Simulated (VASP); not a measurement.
All values below come from PBE GGA, VASP's PBE PAW potentials (set 64) (plane waves; VASP 6.6.1).

VASP input:

**KPOINTS**
```
Automatic
0
gamma
 5 5 1
0 0 0
```

### POSCAR
```
Cs(100) slab
1.0
  6.1495753568   0.0000000000   0.0000000000
  0.0000000000   6.1495753568   0.0000000000
  0.0000000000   0.0000000000  27.4210573287
Cs
4
Direct
  0.5000000000   0.0000000000   0.3318010000
  0.0000000000   0.5000000000   0.4439340000
  0.5000000000   0.0000000000   0.5560660000
  0.0000000000   0.5000000000   0.6681990000
```

### INCAR
```
SYSTEM = Cs(100) slab
PREC = Normal
ENCUT = 400
EDIFF = 1E-6
NELM = 100
ALGO = Normal
LREAL = .FALSE.
LASPH = .TRUE.
ISMEAR = 1
SIGMA = 0.1
GGA = PE
LMAXMIX = 4
LWAVE = .FALSE.
LCHARG = .FALSE.
NELMIN = 4
LDIPOL = .TRUE.
IDIPOL = 3
DIPOL = 0.5 0.5 0.5
LVHAR = .TRUE.
LORBIT = 11
```

POTCAR, in this order: Cs_sv (PBE.64 set). Program: vasp_std. Read from the step before: WAVECAR.

Unless said otherwise, spin-orbit coupling is left out, though it shifts the bands of the heavy elements here.

Task: What does the run give for the energy per atom (σ→0), band gap (on the k-mesh)?

Result: 
- energy per atom (σ→0): -0.762 eV/atom
- band gap (on the k-mesh): none (metal, semimetal or under 0.01 eV)

File OSZICAR:
```
       N       E                     dE             d eps       ncg     rms          rms(c)
DAV:   1    -0.304770959750E+01   -0.30477E+01   -0.64741E-06   210   0.459E-03    0.350E-04
DAV:   2    -0.304770960832E+01   -0.10814E-07   -0.12654E-07   228   0.150E-03    0.258E-04
DAV:   3    -0.304770960944E+01   -0.11241E-08   -0.13973E-08   186   0.604E-04    0.114E-04
DAV:   4    -0.304770961276E+01   -0.33210E-08   -0.87678E-09   180   0.386E-04
   1 F= -.30477096E+01 E0= -.30488232E+01  d E =0.334067E-02
```

The cell is a thin slab with vacuum, built from Cs (bcc): (100) face.
